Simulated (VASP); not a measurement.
# BeNiGeI3 (a cell with a defect) in VASP: single point with PBE+U

Aim: the single point of BeNiGeI3 (a cell with a defect) with PBE+U.

Program: VASP 6.6.1. These are calculated values, not measurements. Logs are shortened: lines on timing, memory, paths and dates and some standing lists are left out, and cuts for length are marked.

**1. The structure**

The cell holds a defect, 6 atoms: a = 5.665 Å, b = 5.492 Å, c = 5.889 Å, α = 89.01°, β = 90.65°, γ = 90.62°.

The cell was built by a generator and needn't be a form met in nature.

**2. Single point, PBE+U**

INCAR reads:

```
SYSTEM = BeNiGeI3
PREC = Accurate ; ENCUT = 520
EDIFF = 1E-6 ; ISMEAR = -5
SIGMA = 0.1 ; LREAL = .FALSE.
LASPH = .TRUE. ; NELM = 150
ALGO = Normal ; ISIF = 2
LWAVE = .FALSE. ; LCHARG = .FALSE.
LMAXMIX = 4 ; LDAU = .TRUE.
LDAUTYPE = 2 ; LDAUL = -1 2 -1 -1
LDAUU = 0 4.2 0 0 ; LDAUJ = 0 0 0 0
LDAUPRINT = 1 ; GGA = PE
NELECT = 48.0 ; NBANDS = 32
```

KPOINTS reads:

```
Automatic mesh
0
G
  3 4 3
  0 0 0
```

POSCAR reads:

```
BeNiGeI3
1.0
    5.6651720000     -0.0298940000     -0.0327340000
   -0.0298940000      5.4914930000      0.0490230000
   -0.0327340000      0.0490230000      5.8887570000
Ge Ni I Be
1 1 3 1
Direct
    0.9841320000      0.0138750000      0.9563400000
    0.4892920000      0.5334800000      0.5122880000
    0.5358120000      0.9751820000      0.0088920000
    0.9919810000      0.5021280000      0.0327320000
    0.9777870000      0.0327880000      0.5332890000
    0.5139750000      0.0343910000      0.4952800000
```

Potentials or basis: VASP PAW PBE potentials, release 64 (Ge_d, Ni, I, Be).

On the command line:

```bash
> cat potpaw_PBE.64/Ge_d/POTCAR potpaw_PBE.64/Ni/POTCAR potpaw_PBE.64/I/POTCAR potpaw_PBE.64/Be/POTCAR > POTCAR
> mpirun -np 1 vasp_std > vasp.out
```

OUTCAR:

```text
SYSTEM = BeNiGeI3
   PREC = Accurate
   ENCUT = 520
   EDIFF = 1E-6
   ISMEAR = -5
   LREAL = .FALSE.
   LASPH = .TRUE.
   NELM = 150
   ISIF = 2
   GGA = PE
   NELECT = 48.0

 ion  position               nearest neighbor table
   1  0.984  0.014  0.956-   5 2.49   3 2.57   4 2.73   4 2.84   3 3.15
   2  0.489  0.533  0.512-
   3  0.536  0.975  0.009-   1 2.57   6 2.89   1 3.15
   4  0.992  0.502  0.033-   1 2.73   1 2.84
   5  0.978  0.033  0.533-   1 2.49   6 2.63
   6  0.514  0.034  0.495-   5 2.63   3 2.89

  LATTYP: Found a triclinic cell.
 ALAT       =     8.1214820779
 B/A-ratio  =     0.6762057864
 C/A-ratio  =     1.0004491059
 COS(alpha) =     0.0050144063
 COS(beta)  =     0.5232006356
 COS(gamma) =     0.6887361395

  Lattice vectors:

 A1 = (   0.0626280000,  -5.5405160000,  -5.9377800000)
 A2 = (   0.0298940000,  -5.4914930000,  -0.0490230000)
 A3 = (  -5.6324380000,  -0.0191290000,  -5.8560230000)

Analysis of symmetry for initial positions (statically):
=====================================================================
 Subroutine PRICEL returns:
 Original cell was already a primitive cell.

 Routine SETGRP: Setting up the symmetry group for a
 triclinic supercell.

 Subroutine GETGRP returns: Found  1 space group operations
 (whereof  1 operations were pure point group operations)
 out of a pool of  2 trial point group operations.

The static configuration has the point symmetry C_1 .

Analysis of symmetry for dynamics (positions and initial velocities):
=====================================================================
 Subroutine PRICEL returns:
 Original cell was already a primitive cell.

 Routine SETGRP: Setting up the symmetry group for a
 triclinic supercell.

 Subroutine GETGRP returns: Found  1 space group operations
 (whereof  1 operations were pure point group operations)
 out of a pool of  2 trial point group operations.

The dynamic configuration has the point symmetry C_1 .

 Subroutine INISYM returns: Found  1 space group operations
 (whereof  1 operations are pure point group operations),
 and found     1 'primitive' translations

----------------------------------------------------------------------------------------

                                     Primitive cell

  volume of cell :     183.1761

  direct lattice vectors                    reciprocal lattice vectors
     5.665172000 -0.029894000 -0.032734000     0.176527796  0.000952274  0.000973343
    -0.029894000  5.491493000  0.049023000     0.000952274  0.182118512 -0.001510815
    -0.032734000  0.049023000  5.888757000     0.000973343 -0.001510815  0.169833112

  length of vectors
     5.665345440  5.491793175  5.889052027     0.176533048  0.182127268  0.169842621

  position of ions in fractional coordinates (direct lattice)
     0.984132000  0.013875000  0.956340000
     0.489292000  0.533480000  0.512288000
     0.535812000  0.975182000  0.008892000
     0.991981000  0.502128000  0.032732000
     0.977787000  0.032788000  0.533289000
     0.513975000  0.034391000  0.495280000

  ion indices of the primitive-cell ions
   primitive index   ion index
                 1           1
                 2           2
                 3           3
                 4           4
                 5           5
                 6           6

----------------------------------------------------------------------------------------

 KPOINTS: Automatic mesh

Automatic generation of k-mesh.
 Grid dimensions read from file:
 generate k-points for:    3    4    3

 Generating k-lattice:

  Cartesian coordinates                     Fractional coordinates (reciprocal lattice)
     0.058842599  0.000317425  0.000324448     0.333333333 -0.000000000  0.000000000
     0.000238068  0.045529628 -0.000377704     0.000000000  0.250000000  0.000000000
     0.000324448 -0.000503605  0.056611037     0.000000000  0.000000000  0.333333333

  Length of vectors
     0.058844349  0.045531817  0.056614207

  Shift w.r.t. Gamma in fractional coordinates (k-lattice)
     0.000000000  0.000000000  0.000000000

 TETIRR: Found    106 inequivalent tetrahedra from      216

 Subroutine IBZKPT returns following result:
 ===========================================

 Found     19 irreducible k-points:

 Following reciprocal coordinates:
            Coordinates               Weight
  0.000000  0.000000  0.000000      1.000000
  0.333333  0.000000  0.000000      2.000000
  0.000000  0.250000 -0.000000      2.000000
  0.333333  0.250000 -0.000000      2.000000
 -0.333333  0.250000 -0.000000      2.000000
  0.000000  0.500000 -0.000000      1.000000
[... 11 lines left out ...]
  0.333333 -0.250000  0.333333      2.000000
 -0.333333 -0.250000  0.333333      2.000000
   k-points           NKPTS =     19   k-points in BZ     NKDIM =     19   number of bands    NBANDS=     32
   number of dos      NEDOS =    301   number of ions     NIONS =      6
   total plane-waves  NPLWV =  84672
   dimension x,y,z NGX =    42 NGY =   42 NGZ =   48
   dimension x,y,z NGXF=    84 NGYF=   84 NGZF=   96
   ions per type =               1   1   3   1
   NGX,Y,Z   is equivalent  to a cutoff of  12.32, 12.71, 13.55 a.u.
   NGXF,Y,Z  is equivalent  to a cutoff of  24.65, 25.43, 27.10 a.u.
 SYSTEM =  BeNiGeI3
   PREC   = accura    normal or accurate (medium, high low for compatibility)
   ISTART =      0    job   : 0-new  1-cont  2-samecut
   ICHARG =      2    charge: 1-file 2-atom 10-const
   ISPIN  =      1    spin polarized calculation?
   LNONCOLLINEAR =      F non collinear calculations
   LSORBIT =      F    spin-orbit coupling
   LASPH  =      T    aspherical Exc in radial PAW
   ENCUT  =  520.0 eV  38.22 Ry    6.18 a.u.  10.53 10.21 10.95*2*pi/ulx,y,z
   NELM   =    150;   NELMIN=  2; NELMDL= -5     # of ELM steps
   EDIFF  = 0.1E-05   stopping-criterion for ELM
   LREAL  =      F    real-space projection
   EDIFFG = 0.1E-04   stopping-criterion for IOM
   NSW    =      0    number of steps for IOM
   IBRION =     -1    ionic relax: 0-MD 1-quasi-New 2-CG
   NFREE  =      0    steps in history (QN), initial steepest desc. (CG)
   ISIF   =      2    stress and relaxation
   ISYM   =      2    0-nonsym 1-usesym 2-fastsym
   POTIM  = 0.5000    time-step for ionic-motion
   TEBEG  =    0.0;   TEEND  =   0.0 temperature during run
   PSTRESS=    0.0 pullay stress
   NELECT =      48.0000    total number of electrons
   NUPDOWN=      -1.0000    fix difference up-down
   EMIN   =  10.00;   EMAX   =-10.00  energy-range for DOS
   EFERMI =   0.00;   METHOD = LEGACY
   ISMEAR =    -5;   SIGMA  =   0.10  broadening in eV -4-tet -1-fermi 0-gaus
   EFERMI_NEDOS =   21; number of points for ismear=-14 and -15
   IALGO  =     38    algorithm
   IMIX   =      4    mixing-type and parameters
     AMIX     =   0.40;   BMIX     =  1.00
     AMIX_MAG =   1.60;   BMIX_MAG =  1.00
  volume/ion in A,a.u.               =      30.53       206.02
  Fermi-wavevector in a.u.,A,eV,Ry     =   1.047608  1.979693 14.932170  1.097484
  Thomas-Fermi vector in A             =   2.182496
   LORBIT       =      0    0 simple, 1 ext, 2 COOP (PROOUT), +10 PAW based schemes
 LDA+U is selected, type is set to LDAUTYPE =  2
   angular momentum for each species LDAUL =    -1    2   -1   -1
   U (eV)           for each species LDAUU =   0.0  4.2  0.0  0.0
   J (eV)           for each species LDAUJ =   0.0  0.0  0.0  0.0
   GGA     = PE    functional components
   LHFCALC =     F    Hartree Fock is set to
   AEXX    =    0.0000 exact exchange contribution
   IVDW    =     0    specifies the selected vdW correction
   LEPSILON=     F    determine dielectric tensor
   LRPA    =     F    only Hartree local field effects (RPA)
 non-spin polarized calculation
 Fermi weights with tetrahedron method with Bloechl corrections
  energy-cutoff  :      520.00
  volume of cell :      183.18
 maximum number of plane-waves:      4949
 NGX is ok and might be reduce to    42
   NGX = 21   NGY = 21   NGZ = 21

atom =   2  type =  2  l = 2

 onsite density matrix

spin component  1

  0.9218 -0.0016 -0.0086  0.0009 -0.0162
 -0.0016  0.9189 -0.0028 -0.0003 -0.0005
 -0.0086 -0.0028  0.8689  0.0034 -0.1193
  0.0009 -0.0003  0.0034  0.9366  0.0072
 -0.0162 -0.0005 -0.1193  0.0072  0.7203

spin component  2

  0.9218 -0.0016 -0.0086  0.0009 -0.0162
 -0.0016  0.9189 -0.0028 -0.0003 -0.0005
 -0.0086 -0.0028  0.8689  0.0034 -0.1193
  0.0009 -0.0003  0.0034  0.9366  0.0072
 -0.0162 -0.0005 -0.1193  0.0072  0.7203

 occupancies and eigenvectors

  o =  0.6526  v =  0.0681  0.0073  0.4841 -0.0281  0.8719  0.0000  0.0000  0.0000  0.0000  0.0000      0.0000  0.0000  0.0000  0.0000  0.0000  0.0000  0.0000  0.0000  0.0000  0.0000
  o =  0.6526  v =  0.0000  0.0000  0.0000  0.0000  0.0000  0.0681  0.0073  0.4841 -0.0281  0.8719      0.0000  0.0000  0.0000  0.0000  0.0000  0.0000  0.0000  0.0000  0.0000  0.0000
  o =  0.9182  v =  0.0000  0.0000  0.0000  0.0000  0.0000  0.2685  0.9555  0.0916  0.0158 -0.0793      0.0000  0.0000  0.0000  0.0000  0.0000  0.0000  0.0000  0.0000  0.0000  0.0000
  o =  0.9182  v =  0.2685  0.9555  0.0916  0.0158 -0.0793  0.0000  0.0000  0.0000  0.0000  0.0000      0.0000  0.0000  0.0000  0.0000  0.0000  0.0000  0.0000  0.0000  0.0000  0.0000
  o =  0.9234  v =  0.9592 -0.2609 -0.1002 -0.0386 -0.0184  0.0000  0.0000  0.0000  0.0000  0.0000      0.0000  0.0000  0.0000  0.0000  0.0000  0.0000  0.0000  0.0000  0.0000  0.0000
  o =  0.9234  v =  0.0000  0.0000  0.0000  0.0000  0.0000  0.9592 -0.2609 -0.1002 -0.0386 -0.0184      0.0000  0.0000  0.0000  0.0000  0.0000  0.0000  0.0000  0.0000  0.0000  0.0000
  o =  0.9353  v = -0.0526  0.1367 -0.8283 -0.2950  0.4534  0.0000  0.0000  0.0000  0.0000  0.0000      0.0000  0.0000  0.0000  0.0000  0.0000  0.0000  0.0000  0.0000  0.0000  0.0000
  o =  0.9353  v =  0.0000  0.0000  0.0000  0.0000  0.0000 -0.0526  0.1367 -0.8283 -0.2950  0.4534      0.0000  0.0000  0.0000  0.0000  0.0000  0.0000  0.0000  0.0000  0.0000  0.0000
  o =  0.9370  v =  0.0000  0.0000  0.0000  0.0000  0.0000  0.0201  0.0160 -0.2473  0.9542  0.1664      0.0000  0.0000  0.0000  0.0000  0.0000  0.0000  0.0000  0.0000  0.0000  0.0000
  o =  0.9370  v =  0.0201  0.0160 -0.2473  0.9542  0.1664  0.0000  0.0000  0.0000  0.0000  0.0000      0.0000  0.0000  0.0000  0.0000  0.0000  0.0000  0.0000  0.0000  0.0000  0.0000

 number of electron      48.0000005 magnetization

 Free energy of the ion-electron system (eV)
  ---------------------------------------------------
  ext. energy  EPLUGINS =         0.00000000
  ---------------------------------------------------
  free energy    TOTEN  =        -6.97700819 eV

  energy without entropy =       -6.97700819  energy(sigma->0) =       -6.97700819

 E-fermi :   4.6570     XC(G=0):  -8.6981

 val. band max:        4.6769971622   @ k =  -0.3333   0.0000   0.3333
 cond. band min:       4.6018206193   @ k =  -0.3333   0.5000   0.3333
 fundamental gap:     -0.0751765429
 Fermi energy:         4.6570126131

 k-point     1 :       0.0000    0.0000    0.0000
  band No.  band energies     occupation
      1     -21.3537      2.00000
      2     -21.3347      2.00000
      3     -21.3161      2.00000
      4     -21.3033      2.00000
      5     -21.2910      2.00000
      6     -10.9402      2.00000
[... 24 lines left out ...]
     31       8.6401      0.00000
     32       9.4955      0.00000

 k-point     2 :       0.3333    0.0000    0.0000
  band No.  band energies     occupation
      1     -21.3535      2.00000
      2     -21.3346      2.00000
      3     -21.3161      2.00000
      4     -21.3032      2.00000
      5     -21.2910      2.00000
      6     -10.7741      2.00000
[... 24 lines left out ...]
     31       8.7259      0.00000
     32       8.9257      0.00000
[... 558 lines left out ...]
     31       8.2502      0.00000
     32       8.7851      0.00000

 k-point    19 :      -0.3333   -0.2500    0.3333
  band No.  band energies     occupation
      1     -21.3532      2.00000
      2     -21.3344      2.00000
      3     -21.3161      2.00000
      4     -21.3031      2.00000
      5     -21.2911      2.00000
      6     -10.5130      2.00000
[... 24 lines left out ...]
     31       8.0519      0.00000
     32       8.8924      0.00000

------------------------ aborting loop because EDIFF is reached ----------------------------------------

  FORCE on cell =-STRESS in cart. coord.  units (eV):
  Direction    XX          YY          ZZ          XY          YZ          ZX
  --------------------------------------------------------------------------------------
  -------------------------------------------------------------------------------------
  Total       14.4663438      8.5899041     14.3040595      0.0140660     -0.4010447     -0.4111360
  in kB      126.5320874     75.1329089    125.1126426      0.1230300     -3.5077989     -3.5960635
  external PRESSURE =     108.9258796 kB  Pullay stress =       0.0000000 kB

 VOLUME and BASIS-vectors are now :
 -----------------------------------------------------------------------------
  energy-cutoff  :      520.00
  volume of cell :      183.18
      direct lattice vectors                 reciprocal lattice vectors
     5.665172000 -0.029894000 -0.032734000     0.176527796  0.000952274  0.000973343
    -0.029894000  5.491493000  0.049023000     0.000952274  0.182118512 -0.001510815
    -0.032734000  0.049023000  5.888757000     0.000973343 -0.001510815  0.169833112

 POSITION                                       TOTAL-FORCE (eV/Angst)
 -----------------------------------------------------------------------------------
      5.54356      0.09366      5.60012         1.266578     -0.084052      1.717377
      2.73921      2.94009      3.02688         0.020630      0.054656     -0.038410
      3.00602      5.33962      0.08263        -1.733782      0.007274      0.293295
      5.60366      2.72938      0.18490         0.253010      0.050136      0.129571
      5.52089      0.17697      3.11001         0.193360     -0.051677     -2.076858
      2.89452      0.19777      2.90145         0.000204      0.023663     -0.024976
 -----------------------------------------------------------------------------------
    total drift:                               -0.000859     -0.001507      0.001534

  FREE ENERGIE OF THE ION-ELECTRON SYSTEM (eV)
  ---------------------------------------------------
  free  energy   TOTEN  =        -6.9770081857 eV

  energy  without entropy=       -6.9770081857  energy(sigma->0) =       -6.97700819
```

Run time: 2.8 min. Hardware: 1 thread of Intel Xeon Platinum 8488C (Sapphire Rapids), shared host; peak memory 0.35 GiB.

Results:

```yaml
Free_energy: -6.9770 eV
Largest_force: 2.136 eV/Å
Band_gap_on_the_k_mesh: none (metal or under the smearing width)
```

Forces on the atoms (eV/Å):
```
Ge   1.267 -0.084  1.717
Ni   0.021  0.055 -0.038
I   -1.734  0.007  0.293
I    0.253  0.050  0.130
I    0.193 -0.052 -2.077
Be   0.000  0.024 -0.025
```

Levels at points of the mesh, in eV from the Fermi level:
| k point | band 21 | band 22 | band 23 | band 24 | band 25 | band 26 | band 27 | band 28 |
| --- | --- | --- | --- | --- | --- | --- | --- | --- |
| (0.00, 0.00, 0.00) | -1.00 | -0.57 | -0.56 | -0.26 | 1.28 | 1.66 | 2.06 | 2.46 |
| (0.00, 0.50, 0.00) | -0.92 | -0.87 | -0.55 | -0.46 | -0.16 | 1.08 | 2.25 | 3.07 |

Eigenvalues of the final occupation matrices:
| site | spin | trace | eigenvalues |
| --- | --- | --- | --- |
| site 2 d | 1 | 4.37 | 0.65 0.92 0.92 0.94 0.94 |
| site 2 d | 2 | 4.37 | 0.65 0.92 0.92 0.94 0.94 |

Caveat: the k mesh is coarse (spacing up to 0.37 Å⁻¹), so the values aren't converged; the cell carries a net charge on a neutralising background, which shifts energy and pressure; the cell is charged against a uniform background, so pressure and absolute levels hang on convention; the run has no spin polarisation; U without spin polarisation on a metal has little footing; tetrahedron occupations give inexact forces and stress in metals. Spin polarisation is off, so any magnetic state and its effect on volume and gap are missing.
